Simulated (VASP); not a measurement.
Computed with r2SCAN meta-GGA, VASP's PBE PAW potentials (set 64) (plane waves; VASP).

VASP ran on this input.

**POSCAR**
```
CuI
1.0
  0.0000000000   2.8136505232   2.8136505232
  2.8136505232   0.0000000000   2.8136505232
  2.8136505232   2.8136505232   0.0000000000
Cu I
1 1
Cart
  0.0000000000   0.0000000000   0.0000000000
  1.4068252616   1.4068252616   1.4068252616
```

**INCAR**
```
# general
SYSTEM =CuI
PREC   =Accurate
ENCUT  =480   # plane-wave cut-off (eV)
LREAL  =F   # projection in real space or not
LASPH  =T

# electronic loop
EDIFF  =1E-7
NELM   =100   # most electronic steps
ALGO   =Normal   # blocked Davidson
LMAXMIX=4   # l cut-off of mixed one-centre charges
LMIXTAU=T

# smearing
ISMEAR =0
SIGMA  =0.05

# functional
METAGGA=R2SCAN

# ions
IBRION =2   # conjugate gradients
NSW    =40   # most ionic steps
ISIF   =3
EDIFFG =-0.01   # ionic stop
PSTRESS=150   # kbar

# output
LWAVE  =F
LCHARG =F
```

KPOINTS:
```
Automatic mesh
0
Gamma
8 8 8
0 0 0
```

POTCAR, in this order: Cu I (PBE.64 set). Program: vasp_std.

What VASP printed:

OUTCAR:
```
 ion  position               nearest neighbor table
   1  0.000  0.000  0.000-   2 2.44   2 2.44   2 2.44   2 2.44
   2  0.250  0.250  0.250-   1 2.44   1 2.44   1 2.44   1 2.44
  LATTYP: Found a face centered cubic cell.
 ALAT       =     5.6273010464
 Subroutine PRICEL returns:
 Original cell was already a primitive cell.
 Subroutine GETGRP returns: Found 24 space group operations
The static configuration has the point symmetry T_d .
The dynamic configuration has the point symmetry T_d .
 Subroutine INISYM returns: Found 24 space group operations
 Subroutine IBZKPT returns following result:
 Found     29 irreducible k-points:

 Following reciprocal coordinates:
            Coordinates               Weight
  0.000000  0.000000  0.000000      1.000000
  0.125000  0.000000  0.000000      8.000000
  0.250000  0.000000  0.000000      8.000000
  0.375000  0.000000  0.000000      8.000000
  0.500000  0.000000  0.000000      4.000000
  0.125000  0.125000  0.000000      6.000000
  0.250000  0.125000  0.000000     24.000000
  0.375000  0.125000  0.000000     24.000000
  0.500000  0.125000  0.000000     24.000000
 -0.375000  0.125000  0.000000     24.000000
 -0.250000  0.125000  0.000000     24.000000
 -0.125000  0.125000  0.000000     12.000000
  0.250000  0.250000  0.000000      6.000000
  0.375000  0.250000  0.000000     24.000000
  0.500000  0.250000  0.000000     24.000000
 -0.375000  0.250000  0.000000     24.000000
 -0.250000  0.250000  0.000000     12.000000
  0.375000  0.375000  0.000000      6.000000
  0.500000  0.375000  0.000000     24.000000
 -0.375000  0.375000  0.000000     12.000000
  0.500000  0.500000  0.000000      3.000000
  0.375000  0.250000  0.125000     24.000000
  0.500000  0.250000  0.125000     48.000000
 -0.375000  0.250000  0.125000     24.000000
...
```

**OSZICAR**
```
       N       E                     dE             d eps       ncg     rms          rms(c)
DAV:   1     0.754487388820E+02    0.75449E+02   -0.80509E+03   754   0.152E+03
DAV:   2    -0.310940535878E+02   -0.10654E+03   -0.10100E+03   759   0.275E+02
DAV:   3    -0.384828089219E+02   -0.73888E+01   -0.72850E+01  1022   0.860E+01
DAV:   4    -0.386982718998E+02   -0.21546E+00   -0.21535E+00   875   0.131E+01
DAV:   5    -0.387057526609E+02   -0.74808E-02   -0.74806E-02  1086   0.260E+00    0.789E+00
DAV:   6    -0.358336383299E+02    0.28721E+01   -0.10236E+01   759   0.100E+02    0.591E+00
DAV:   7    -0.354034934325E+02    0.43014E+00   -0.20275E+00   899   0.586E+01    0.316E+00
DAV:   8    -0.354424470920E+02   -0.38954E-01   -0.61215E-01   937   0.240E+01    0.173E+00
DAV:   9    -0.353915793827E+02    0.50868E-01   -0.29731E-01   928   0.178E+01    0.161E-01
DAV:  10    -0.354069379775E+02   -0.15359E-01   -0.21160E-02   779   0.149E+00    0.173E-01
DAV:  11    -0.354087711875E+02   -0.18332E-02   -0.10441E-03   939   0.297E-01    0.180E-01
DAV:  12    -0.354090734859E+02   -0.30230E-03   -0.32500E-04   939   0.520E-01    0.157E-01
DAV:  13    -0.354092161527E+02   -0.14267E-03   -0.18505E-03   899   0.148E+00    0.127E-02
DAV:  14    -0.354092277981E+02   -0.11645E-04   -0.96311E-05   789   0.917E-02    0.119E-02
DAV:  15    -0.354092267544E+02    0.10438E-05   -0.22956E-05   906   0.136E-01    0.988E-03
DAV:  16    -0.354092306057E+02   -0.38513E-05   -0.29000E-06   965   0.433E-02    0.769E-03
DAV:  17    -0.354092317570E+02   -0.11513E-05   -0.32012E-06   952   0.480E-02    0.252E-03
DAV:  18    -0.354092319451E+02   -0.18812E-06   -0.27380E-07   731   0.470E-03    0.125E-03
DAV:  19    -0.354092318554E+02    0.89686E-07   -0.27101E-08   437   0.484E-03
   1 F= -.31238415E+02 E0= -.31238415E+02  d E =-.312384E+02
       N       E                     dE             d eps       ncg     rms          rms(c)
DAV:   1    -0.353983696566E+02    0.10862E-01   -0.45770E-02   764   0.586E+00    0.420E-01
DAV:   2    -0.353965292081E+02    0.18404E-02   -0.25996E-02   779   0.578E+00    0.167E-01
DAV:   3    -0.353957031020E+02    0.82611E-03   -0.49770E-03   774   0.267E+00    0.739E-02
DAV:   4    -0.353956042217E+02    0.98880E-04   -0.29449E-04   899   0.209E-01    0.261E-02
DAV:   5    -0.353956069111E+02   -0.26894E-05   -0.26497E-05  1002   0.917E-02    0.140E-02
DAV:   6    -0.353956084795E+02   -0.15684E-05   -0.18566E-05   913   0.786E-02    0.305E-03
DAV:   7    -0.353956140921E+02   -0.56126E-05   -0.57927E-06   769   0.435E-02    0.253E-03
DAV:   8    -0.353956134582E+02    0.63390E-06   -0.71897E-07   784   0.104E-02    0.177E-03
DAV:   9    -0.353956134344E+02    0.23780E-07   -0.30100E-07   863   0.129E-02
   2 F= -.31238358E+02 E0= -.31238358E+02  d E =0.566021E-04
       N       E                     dE             d eps       ncg     rms          rms(c)
DAV:   1    -0.354061528889E+02   -0.10539E-01   -0.21249E-02   754   0.400E+00    0.283E-01
DAV:   2    -0.354053577780E+02    0.79511E-03   -0.11586E-02   779   0.392E+00    0.110E-01
DAV:   3    -0.354049630063E+02    0.39477E-03   -0.22094E-03   779   0.176E+00    0.511E-02
DAV:   4    -0.354049106521E+02    0.52354E-04   -0.13860E-04   920   0.169E-01    0.173E-02
DAV:   5    -0.354049046607E+02    0.59915E-05   -0.11667E-05  1011   0.474E-02    0.919E-03
DAV:   6    -0.354049029024E+02    0.17583E-05   -0.10397E-05   892   0.589E-02    0.224E-03
DAV:   7    -0.354049035370E+02   -0.63454E-06   -0.32078E-06   769   0.305E-02    0.163E-03
DAV:   8    -0.354049040744E+02   -0.53746E-06   -0.17757E-07   635   0.497E-03    0.124E-03
DAV:   9    -0.354049042274E+02   -0.15298E-06   -0.88297E-08   507   0.869E-03    0.508E-04
DAV:  10    -0.354049043225E+02   -0.95155E-07   -0.15775E-08   392   0.293E-03
   3 F= -.31238433E+02 E0= -.31238433E+02  d E =-.181873E-04
```

**OUTCAR**
```
------------------------ aborting loop because EDIFF is reached ----------------------------------------
  FORCE on cell =-STRESS in cart. coord.  units (eV):
  Direction    XX          YY          ZZ          XY          YZ          ZX
  --------------------------------------------------------------------------------------
  Total        4.1610620      4.1610620      4.1610620      0.0000000     -0.0000000     -0.0000000
  in kB      149.8052581    149.8052581    149.8052581      0.0000000     -0.0000000     -0.0000000
  external PRESSURE =      -0.1947419 kB  Pullay stress =     150.0000000 kB
  volume of cell :       44.50
      direct lattice vectors                 reciprocal lattice vectors
     0.000000000  2.812672970  2.812672970    -0.177766845  0.177766845  0.177766845
     2.812672970 -0.000000000  2.812672970     0.177766845 -0.177766845  0.177766845
     2.812672970  2.812672970 -0.000000000     0.177766845  0.177766845 -0.177766845
  FREE ENERGIE OF THE ION-ELECTRON SYSTEM (eV)
  ---------------------------------------------------
  free  energy   TOTEN  =       -35.4049043225 eV

  energy  without entropy=      -35.4049043225  energy(sigma->0) =      -35.40490432
  enthalpy is  TOTEN    =       -31.2384330562 eV   P V=        4.1664712663

 reached required accuracy - stopping structural energy minimisation
```
(Selected blocks of OUTCAR.)

CONTCAR:
```
CuI
   1.00000000000000
     0.0000000000000000    2.8126729699461253    2.8126729699461253
     2.8126729699461253   -0.0000000000000000    2.8126729699461253
     2.8126729699461253    2.8126729699461253   -0.0000000000000000
  Cu              I
     1     1
Direct
     0.0000000000000000    0.0000000000000000    0.0000000000000000
     0.2500000000000000    0.2500000000000000    0.2500000000000000
```

File OUTCAR:
```
 val. band max:        7.0400199883   @ k =   0.0000   0.0000   0.0000

 cond. band min:       9.4351025156   @ k =   0.0000   0.0000   0.0000


 Fermi energy:         7.3042391305

 k-point     1 :       0.0000    0.0000    0.0000
  band No.  band energies     occupation
      1      -8.9565      2.00000
      2       1.9938      2.00000
      3       1.9939      2.00000
      4       1.9939      2.00000
      5       4.0265      2.00000
      6       4.0265      2.00000
      7       7.0400      2.00000
      8       7.0400      2.00000
      9       7.0400      2.00000
     10       9.4351      0.00000
     11      11.9334      0.00000
     12      11.9335      0.00000
     13      11.9335      0.00000

 k-point     2 :       0.1250    0.0000    0.0000
  band No.  band energies     occupation
      1      -8.8330      2.00000
      2       1.6940      2.00000
      3       2.0105      2.00000
      4       2.0106      2.00000
      5       4.0158      2.00000
      6       4.0158      2.00000
      7       6.1341      2.00000
      8       6.8391      2.00000
      9       6.8391      2.00000
     10      10.0716      0.00000
     11      12.1059      0.00000
     12      12.2420      0.00000
     13      12.2422      0.00000

 k-point     3 :       0.2500    0.0000    0.0000
  band No.  band energies     occupation
      1      -8.5070      2.00000
      2       0.8964      2.00000
      3       2.0457      2.00000
      4       2.0458      2.00000
      5       4.0086      2.00000
      6       4.0087      2.00000
      7       4.9941      2.00000
      8       6.4162      2.00000
      9       6.4163      2.00000
     10      10.0999      0.00000
     11      12.6652      0.00000
     12      12.6653      0.00000
     13      13.5564      0.00000

 k-point     4 :       0.3750    0.0000    0.0000
  band No.  band energies     occupation
      1      -8.1297      2.00000
      2       0.0138      2.00000
      3       2.0718      2.00000
...
```

Unless said otherwise, spin-orbit coupling is left out, though it shifts the bands of the heavy elements here.

The compound is CuI in the zinc blende structure. This run relaxes it under an external pressure of 15 GPa. Real CuI turns into denser phases well below this pressure, so the compressed zinc blende cell is hypothetical. Symmetry was kept, so distortions that lower it aren't found.
